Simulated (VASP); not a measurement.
# Mo(100): what the settings do to the work function, part 3 of 5

How far does the level below the vacuum of Mo(100) depend on the numerical settings, and how far on the functional?

VASP 6.6.1, plane waves and PAW; the level of theory is named at each step.

So far, highest filled level below the vacuum (eV): step 2 (the base run) 3.95; step 3 (another mesh, mesh points along a 3, k-mesh 3×3×1) 4.54.

## (7) Another vacuum, vacuum width 5

Level of this step: PBE; plane waves and PAW (Mo) (VASP).

Too little vacuum lets the faces of neighbouring images overlap, and too much only costs plane waves.

The input, INCAR:

```
SYSTEM = Mo
PREC = Normal
ENCUT = 350
EDIFF = 1E-06
NELM = 120
ISMEAR = 1
SIGMA = 0.1
LREAL = .FALSE.
ALGO = Normal
GGA = PE
NBANDS = 28
LORBIT = 11
LWAVE = .FALSE.
LCHARG = .FALSE.
KPAR = 4
IDIPOL = 3
LDIPOL = .TRUE.
DIPOL = 0.5 0.5 0.5
LVHAR = .TRUE.
LVACPOTAV = .TRUE.
```

The input, POSCAR:

```
Mo
1.0
    3.1500000000      0.0000000000      0.0000000000
    0.0000000000      3.1500000000      0.0000000000
    0.0000000000      0.0000000000     14.4500000000
Mo
7
Direct
    0.0000000000      0.0000000000      0.1730103806
    0.5000000000      0.5000000000      0.2820069204
    0.0000000000      0.0000000000      0.3910034602
    0.5000000000      0.5000000000      0.5000000000
    0.0000000000      0.0000000000      0.6089965398
    0.5000000000      0.5000000000      0.7179930796
    0.0000000000      0.0000000000      0.8269896194
```

The input, KPOINTS:

```
Automatic mesh
0
Gamma
8 8 1
0 0 0
```

Potentials, in the order of the species: Mo (PBE family, release 64).

Command:

```
> mpirun -np 4 vasp_std
```

Output:

```text
[... set-up lines as in an earlier step ...]
 entering main loop
       N       E                     dE             d eps       ncg     rms          rms(c)
DAV:   1     0.119462945621E+03    0.11946E+03   -0.14464E+04   840   0.944E+02
DAV:   2    -0.602079457214E+02   -0.17967E+03   -0.17021E+03   996   0.230E+02
DAV:   3    -0.785087200420E+02   -0.18301E+02   -0.17562E+02  1304   0.548E+01
DAV:   4    -0.793837143213E+02   -0.87499E+00   -0.83962E+00  1304   0.118E+01
DAV:   5    -0.794194393678E+02   -0.35725E-01   -0.34861E-01  1288   0.210E+00    0.335E+01
DAV:   6    -0.913624829465E+02   -0.11943E+02   -0.16669E+02  1488   0.399E+01    0.289E+01
DAV:   7    -0.753595021568E+02    0.16003E+02   -0.19884E+02  1476   0.559E+01    0.135E+01
DAV:   8    -0.746398131568E+02    0.71969E+00   -0.55653E+01  1380   0.290E+01    0.106E+01
DAV:   9    -0.725805929758E+02    0.20592E+01   -0.92318E+00  1372   0.148E+01    0.383E+00
DAV:  10    -0.726731038503E+02   -0.92511E-01   -0.47058E-01  1232   0.348E+00    0.381E+00
DAV:  11    -0.727084801971E+02   -0.35376E-01   -0.27891E-02  1324   0.763E-01    0.413E+00
DAV:  12    -0.726612025308E+02    0.47278E-01   -0.35378E+00  1392   0.762E+00    0.403E+00
DAV:  13    -0.726407078052E+02    0.20495E-01   -0.10118E-01  1172   0.181E+00    0.382E+00
DAV:  14    -0.725488244665E+02    0.91883E-01   -0.14459E-01  1360   0.142E+00    0.245E+00
DAV:  15    -0.725238407189E+02    0.24984E-01   -0.23483E-02  1400   0.632E-01    0.187E+00
DAV:  16    -0.725126196232E+02    0.11221E-01   -0.66204E-03  1352   0.361E-01    0.151E+00
DAV:  17    -0.724933232236E+02    0.19296E-01   -0.47670E-02  1380   0.858E-01    0.617E-01
DAV:  18    -0.724898148302E+02    0.35084E-02   -0.12847E-02  1424   0.469E-01    0.156E-01
DAV:  19    -0.724895842889E+02    0.23054E-03   -0.17623E-03  1412   0.168E-01    0.109E-02
DAV:  20    -0.724895880099E+02   -0.37210E-05   -0.31412E-05  1152   0.301E-02    0.158E-02
DAV:  21    -0.724895843559E+02    0.36540E-05   -0.10988E-05  1232   0.148E-02    0.328E-03
DAV:  22    -0.724895841357E+02    0.22023E-06   -0.15109E-06   696   0.575E-03
 -----------------------------------------------------------------------------
|                                                                             |
|           W    W    AA    RRRRR   N    N  II  N    N   GGGG   !!!           |
|           W    W   A  A   R    R  NN   N  II  NN   N  G    G  !!!           |
|           W    W  A    A  R    R  N N  N  II  N N  N  G       !!!           |
|           W WW W  AAAAAA  RRRRR   N  N N  II  N  N N  G  GGG   !            |
|           WW  WW  A    A  R   R   N   NN  II  N   NN  G    G                |
|           W    W  A    A  R    R  N    N  II  N    N   GGGG   !!!           |
|                                                                             |
|     The minimum charge density times volume of the cell along the axis      |
|     of the dipole correction is larger 1E-1, which could mean that your     |
|     workfunction is not accurate as there is no field free region in        |
|     your cell. Please consider either increasing the size of your cell      |
|     along the dipole correction (vacuum dimension) or perhaps               |
|     increasing the precision of your calculation.                           |
|                                                                             |
 -----------------------------------------------------------------------------

 [... a notice as in an earlier step ...]

   1 F= -.72489584E+02 E0= -.72489155E+02  d E =-.128854E-02
 -----------------------------------------------------------------------------
|                                                                             |
|           W    W    AA    RRRRR   N    N  II  N    N   GGGG   !!!           |
|           W    W   A  A   R    R  NN   N  II  NN   N  G    G  !!!           |
|           W    W  A    A  R    R  N N  N  II  N N  N  G       !!!           |
|           W WW W  AAAAAA  RRRRR   N  N N  II  N  N N  G  GGG   !            |
|           WW  WW  A    A  R   R   N   NN  II  N   NN  G    G                |
|           W    W  A    A  R    R  N    N  II  N    N   GGGG   !!!           |
|                                                                             |
|     The minimum charge density times volume of the cell along the axis      |
|     of the dipole correction is larger 1E-1, which could mean that your     |
|     workfunction is not accurate as there is no field free region in        |
|     your cell. Please consider either increasing the size of your cell      |
|     along the dipole correction (vacuum dimension) or perhaps               |
|     increasing the precision of your calculation.                           |
|                                                                             |
 -----------------------------------------------------------------------------

 [... a notice as in an earlier step ...]
```

Run time: 12 s. Hardware: 4 MPI ranks of AMD EPYC 7R43, shared host; peak memory 0.49 GiB; 45 s of CPU time.

OUTCAR, selected parts (step 7):

```text
   ENCUT  =  350.0 eV  25.72 Ry    5.07 a.u.   4.81  4.81 22.04*2*pi/ulx,y,z

   NELECT =      42.0000    total number of electrons

 E-fermi :   4.2093

 k-point     1 :       0.0000    0.0000    0.0000
  band No.  band energies     occupation
    ...
     19       3.4964      2.00000
     20       3.5843      2.00000
     21       3.6725      2.00000
     22       4.1219      2.01297
     23       4.1219      2.01297
     24       4.5465     -0.00002
     25       4.6366     -0.00000
     26       5.1366     -0.00000
     27       5.1367     -0.00000
     28       5.2695     -0.00000

  Total       -8.0185814     -8.0185814     -7.5304986      0.0000000      0.0000000      0.0000000
  in kB      -89.6023025    -89.6023025    -84.1483025      0.0000000      0.0000000      0.0000000
  external PRESSURE =     -87.7843025 kB  Pullay stress =       0.0000000 kB

 POSITION                                       TOTAL-FORCE (eV/Angst)
 -----------------------------------------------------------------------------------
      0.00000      0.00000      2.50000        -0.000000     -0.000000      1.337826
      1.57500      1.57500      4.07500        -0.000000     -0.000000     -1.294467
      0.00000      0.00000      5.65000         0.000000      0.000000     -0.202461
      1.57500      1.57500      7.22500         0.000000     -0.000000      0.000000
      0.00000      0.00000      8.80000         0.000000      0.000000      0.202461
      1.57500      1.57500     10.37500         0.000000      0.000000      1.294467
      0.00000      0.00000     11.95000         0.000000     -0.000000     -1.337826
 -----------------------------------------------------------------------------------
    total drift:                                0.000000     -0.000000      0.000000

  FREE ENERGIE OF THE ION-ELECTRON SYSTEM (eV)
  ---------------------------------------------------
  free  energy   TOTEN  =       -72.4895841357 eV

  energy  without entropy=      -72.4882955978  energy(sigma->0) =      -72.48915462

[... 4 parts as in an earlier step ...]

[... 13 further parts left out ...]
```

Numbers from this step:

| Quantity | Value |
| --- | --- |
| electronic cycles | 22 |
| free energy (TOTEN) | -72.4896 eV |
| energy at zero smearing | -72.4892 eV |
| Fermi energy | 4.209 eV |

Force by atom:

| atom | x (eV/Å) | y (eV/Å) | z (eV/Å) | size |
| --- | --- | --- | --- | --- |
| Mo1 | 0.00 | 0.00 | 1.34 | 1.34 |
| Mo2 | 0.00 | 0.00 | -1.29 | 1.29 |
| Mo3 | 0.00 | 0.00 | -0.20 | 0.20 |
| Mo4 | 0.00 | 0.00 | 0.00 | 0.00 |
| Mo5 | 0.00 | 0.00 | 0.20 | 0.20 |
| Mo6 | 0.00 | 0.00 | 1.29 | 1.29 |
| Mo7 | 0.00 | 0.00 | -1.34 | 1.34 |

The program found no flat vacuum in this gap and printed no vacuum level, so no level below the vacuum can be given.

## (8) Another vacuum, vacuum width 8

INCAR is that of step 7.

The input, POSCAR:

```
Mo
1.0
    3.1500000000      0.0000000000      0.0000000000
    0.0000000000      3.1500000000      0.0000000000
    0.0000000000      0.0000000000     17.4500000000
Mo
7
Direct
    0.0000000000      0.0000000000      0.2292263610
    0.5000000000      0.5000000000      0.3194842407
    0.0000000000      0.0000000000      0.4097421203
    0.5000000000      0.5000000000      0.5000000000
    0.0000000000      0.0000000000      0.5902578797
    0.5000000000      0.5000000000      0.6805157593
    0.0000000000      0.0000000000      0.7707736390
```

KPOINTS is that of step 7.

Command:

```
> mpirun -np 4 vasp_std
```

Output:

```text
[... set-up lines as in an earlier step ...]
 entering main loop
       N       E                     dE             d eps       ncg     rms          rms(c)
DAV:   1     0.131843735152E+03    0.13184E+03   -0.14193E+04   840   0.924E+02
DAV:   2    -0.593400061035E+02   -0.19118E+03   -0.18169E+03  1036   0.227E+02
DAV:   3    -0.784473541840E+02   -0.19107E+02   -0.18478E+02  1356   0.566E+01
DAV:   4    -0.794014620846E+02   -0.95411E+00   -0.91713E+00  1288   0.120E+01
[...]
DAV:  30    -0.722903570561E+02    0.67456E-05   -0.81452E-06  1272   0.125E-02    0.214E-02
DAV:  31    -0.722903530997E+02    0.39564E-05   -0.12717E-05  1412   0.140E-02    0.781E-03
DAV:  32    -0.722903526911E+02    0.40854E-06   -0.64200E-07   700   0.458E-03
 [... a notice as in an earlier step ...]

   1 F= -.72290353E+02 E0= -.72291683E+02  d E =0.398945E-02
 [... a notice as in an earlier step ...]
```

Run time: 18 s. Hardware: 4 MPI ranks; peak memory 0.5 GiB; 71 s of CPU time.

Parts of OUTCAR (step 8):

```text
  Total       -7.9740379     -7.9740379     -6.4555125      0.0000000      0.0000000     -0.0000000
  in kB      -73.7857235    -73.7857235    -59.7344367      0.0000000      0.0000000     -0.0000000
  external PRESSURE =     -69.1019612 kB  Pullay stress =       0.0000000 kB

 POSITION                                       TOTAL-FORCE (eV/Angst)
 -----------------------------------------------------------------------------------
      0.00000      0.00000      4.00000        -0.000000      0.000000      1.618623
      1.57500      1.57500      5.57500         0.000000      0.000000     -1.374937
      0.00000      0.00000      7.15000        -0.000000      0.000000     -0.214555
      1.57500      1.57500      8.72500         0.000000      0.000000      0.000000
      0.00000      0.00000     10.30000         0.000000     -0.000000      0.214555
      1.57500      1.57500     11.87500        -0.000000      0.000000      1.374937
      0.00000      0.00000     13.45000         0.000000      0.000000     -1.618623
 -----------------------------------------------------------------------------------
    total drift:                                0.000000     -0.000000     -0.000000

  FREE ENERGIE OF THE ION-ELECTRON SYSTEM (eV)
  ---------------------------------------------------
  free  energy   TOTEN  =       -72.2903526911 eV

  energy  without entropy=      -72.2943421429  energy(sigma->0) =      -72.29168251

[... 1 part as in an earlier step ...]

[... 2 further parts left out ...]
[key lines of the parts left out:]
E-fermi :   2.8508
```

The program found no flat vacuum in this gap and printed no vacuum level, so no level below the vacuum can be given.

## (9) Another vacuum, vacuum width 24

INCAR is that of step 8.

The input, POSCAR:

```
Mo
1.0
    3.1500000000      0.0000000000      0.0000000000
    0.0000000000      3.1500000000      0.0000000000
    0.0000000000      0.0000000000     33.4500000000
Mo
7
Direct
    0.0000000000      0.0000000000      0.3587443946
    0.5000000000      0.5000000000      0.4058295964
    0.0000000000      0.0000000000      0.4529147982
    0.5000000000      0.5000000000      0.5000000000
    0.0000000000      0.0000000000      0.5470852018
    0.5000000000      0.5000000000      0.5941704036
    0.0000000000      0.0000000000      0.6412556054
```

KPOINTS is that of step 8.

Command:

```
> mpirun -np 4 vasp_std
```

Output:

```text
[... set-up lines as in an earlier step ...]
 entering main loop
       N       E                     dE             d eps       ncg     rms          rms(c)
DAV:   1     0.191407926660E+03    0.19141E+03   -0.12576E+04   840   0.849E+02
DAV:   2    -0.540950867865E+02   -0.24550E+03   -0.23475E+03  1160   0.206E+02
DAV:   3    -0.774464030628E+02   -0.23351E+02   -0.22484E+02  1096   0.650E+01
DAV:   4    -0.793852390085E+02   -0.19388E+01   -0.18762E+01  1464   0.166E+01
[...]
DAV:  29    -0.722829295142E+02   -0.18370E-05   -0.11162E-07   632   0.142E-03    0.119E-03
DAV:  30    -0.722829311091E+02   -0.15948E-05   -0.82086E-08   640   0.133E-03    0.452E-04
DAV:  31    -0.722829313633E+02   -0.25418E-06   -0.41854E-08   616   0.891E-04
 [... a notice as in an earlier step ...]

   1 F= -.72282931E+02 E0= -.72283553E+02  d E =0.186468E-02
```

The job ended after 33 s (4 MPI ranks; peak memory 0.77 GiB; 2.1 min of CPU time).

Parts of OUTCAR (step 9):

```text
  Total       -7.9786369     -7.9786369     -6.3696791      0.0000000     -0.0000000      0.0000000
  in kB      -38.5143038    -38.5143038    -30.7475777      0.0000000     -0.0000000      0.0000000
  external PRESSURE =     -35.9253951 kB  Pullay stress =       0.0000000 kB

 POSITION                                       TOTAL-FORCE (eV/Angst)
 -----------------------------------------------------------------------------------
      0.00000      0.00000     12.00000        -0.000000     -0.000000      1.624541
      1.57500      1.57500     13.57500        -0.000000      0.000000     -1.373909
      0.00000      0.00000     15.15000         0.000000     -0.000000     -0.213700
      1.57500      1.57500     16.72500         0.000000     -0.000000      0.000000
      0.00000      0.00000     18.30000         0.000000     -0.000000      0.213700
      1.57500      1.57500     19.87500         0.000000     -0.000000      1.373909
      0.00000      0.00000     21.45000         0.000000      0.000000     -1.624541
 -----------------------------------------------------------------------------------
    total drift:                                0.000000      0.000000      0.000000

  FREE ENERGIE OF THE ION-ELECTRON SYSTEM (eV)
  ---------------------------------------------------
  free  energy   TOTEN  =       -72.2829313633 eV

  energy  without entropy=      -72.2847960417  energy(sigma->0) =      -72.28355292

[... 1 part as in an earlier step ...]

[... 2 further parts left out ...]
[key lines of the parts left out:]
E-fermi :  -0.3945
```

Against the base run its depth below the vacuum changes by +0.00 eV and the energy by -0.0 meV an atom.

## (10) Side by side

Times are for 4 MPI ranks of AMD EPYC 7R43, shared host. The runs compared:

| no. | vacuum width | electronic cycles | free energy (TOTEN) less the lowest (eV) | pressure (GPa) | eigenvalues first band | time | memory (GiB) |
| --- | --- | --- | --- | --- | --- | --- | --- |
| 1 | 5 | 22 | 0 | -8.778 | 12 | 12 s | 0.49 |
| 2 | 8 | 32 | 0.1992 | -6.910 | 12 | 18 s | 0.5 |
| 3 | 24 | 31 | 0.2067 | -3.593 | 13 | 33 s | 0.77 |

## (11) A lower cutoff, ENCUT 210

A lower cutoff is cheaper, and the test is whether a potential difference survives it better than the total energy.

INCAR: that of step 9 with these lines changed.

```diff
@@ -2,3 +2,3 @@
 PREC = Normal
-ENCUT = 350
+ENCUT = 210
 EDIFF = 1E-06
```

The input, POSCAR:

```
Mo
1.0
    3.1500000000      0.0000000000      0.0000000000
    0.0000000000      3.1500000000      0.0000000000
    0.0000000000      0.0000000000     27.4500000000
Mo
7
Direct
    0.0000000000      0.0000000000      0.3278688525
    0.5000000000      0.5000000000      0.3852459016
    0.0000000000      0.0000000000      0.4426229508
    0.5000000000      0.5000000000      0.5000000000
    0.0000000000      0.0000000000      0.5573770492
    0.5000000000      0.5000000000      0.6147540984
    0.0000000000      0.0000000000      0.6721311475
```

KPOINTS is that of step 9.

Command:

```
> mpirun -np 4 vasp_std
```

Output:

```text
[... set-up lines as in an earlier step ...]
 entering main loop
       N       E                     dE             d eps       ncg     rms          rms(c)
DAV:   1     0.101207331752E+03    0.10121E+03   -0.10445E+04   920   0.583E+02
DAV:   2    -0.619331036240E+02   -0.16314E+03   -0.15432E+03  1124   0.157E+02
DAV:   3    -0.784088879150E+02   -0.16476E+02   -0.15762E+02  1152   0.488E+01
DAV:   4    -0.794847708371E+02   -0.10759E+01   -0.10343E+01  1400   0.115E+01
[...]
DAV:  27    -0.722516340114E+02   -0.22855E-05   -0.21038E-07   656   0.157E-03    0.867E-04
DAV:  28    -0.722516364262E+02   -0.24148E-05   -0.20191E-07   664   0.144E-03    0.111E-03
DAV:  29    -0.722516367038E+02   -0.27756E-06   -0.47039E-08   624   0.947E-04
 [... a notice as in an earlier step ...]

   1 F= -.72251637E+02 E0= -.72252284E+02  d E =0.194157E-02
```

Elapsed: 14 s, on 4 MPI ranks; peak memory 0.45 GiB; 54 s of CPU time.

Parts of OUTCAR (step 11):

```text
  Total      -10.9708320    -10.9708320     -9.4179950      0.0000000      0.0000000     -0.0000000
  in kB      -64.5337188    -64.5337188    -55.3994666      0.0000000      0.0000000     -0.0000000
  external PRESSURE =     -61.4889680 kB  Pullay stress =       0.0000000 kB

 POSITION                                       TOTAL-FORCE (eV/Angst)
 -----------------------------------------------------------------------------------
      0.00000      0.00000      9.00000        -0.000000     -0.000000      1.617110
      1.57500      1.57500     10.57500        -0.000000     -0.000000     -1.364696
      0.00000      0.00000     12.15000         0.000000      0.000000     -0.207375
      1.57500      1.57500     13.72500        -0.000000      0.000000      0.000000
      0.00000      0.00000     15.30000        -0.000000      0.000000      0.207375
      1.57500      1.57500     16.87500         0.000000     -0.000000      1.364696
      0.00000      0.00000     18.45000         0.000000      0.000000     -1.617110
 -----------------------------------------------------------------------------------
    total drift:                                0.000000      0.000000     -0.000000

  FREE ENERGIE OF THE ION-ELECTRON SYSTEM (eV)
  ---------------------------------------------------
  free  energy   TOTEN  =       -72.2516367038 eV

  energy  without entropy=      -72.2535782774  energy(sigma->0) =      -72.25228390

[... 1 part as in an earlier step ...]

[... 2 further parts left out ...]
[key lines of the parts left out:]
E-fermi :   0.3808
```

This step gave:

```yaml
electronic_cycles: 29
free_energy_toten: -72.2516 eV
energy_at_zero_smearing: -72.2523 eV
fermi_energy: 0.3808 eV
vacuum_levels: 4.318, 4.318 eV
work_functions_of_the_upper_and_lower_face: 3.937, 3.937 eV
highest_filled_level_below_the_vacuum: 3.937 eV
```

Against the base run its depth below the vacuum changes by -0.01 eV and the energy by +4.4 meV an atom.

(Continued in part 4 of 5.)

[Lines on the potential files, build, host, timing and source positions are cut from VASP's logs without a mark.]

[Logs are printed without paths, hosts, clocks, repeated set-up lines and the standing remarks that a program may print on its own settings, such as how far it seeks lower states.]

[Hosts, paths, dates, database ids (printed as entryN), source tags and the programs' standing remarks are cut or masked in the printed files.]

[Runs that stopped without an error message from VASP are left out.]

[In band tables of VASP the shares of atoms and orbitals are scaled to a sum of 1 inside the atoms' spheres.]
